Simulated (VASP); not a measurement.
Here is the system:

```xyz
12
Lattice="3.7105 0.0000 0.0000 0.0000 4.8740 0.0000 0.0000 0.0000 7.0333" Properties=species:S:1:pos:R:3 pbc="T T T"
Co     0.9276     2.6143     5.5028
Co     0.9276     0.1773     5.0471
Co     2.7829     2.2597     1.5305
Co     2.7829     4.6967     1.9862
Co     0.9276     0.8472     0.4564
Co     0.9276     3.2841     3.0603
Co     2.7829     4.0268     6.5769
Co     2.7829     1.5898     3.9730
Si     0.9276     3.4263     0.7427
Si     0.9276     0.9893     2.7740
Si     2.7829     1.4477     6.2906
Si     2.7829     3.8847     4.2593
```
The run started spin-polarised and ended ferromagnetic, with all Co moments parallel.

All values below come from PBE GGA, VASP's PBE PAW potentials (set 64) (plane waves; VASP 6.6.1). Numerical set-up: 400 eV cut-off, Gaussian smearing of 0.050 eV, potentials Co Si.

Problem. What does the run give for the cell moment, band gap (along the path) with the smallest direct gap where there is one?

Solution. 
```
Property                                                      Value
-------------------------  ----------------------------------------
band gap (along the path)  none (metal, semimetal or under 0.01 eV)
cell moment                                                 2.15 μB
```

The compound is Co2Si in the sg62 structure. It was relaxed first.
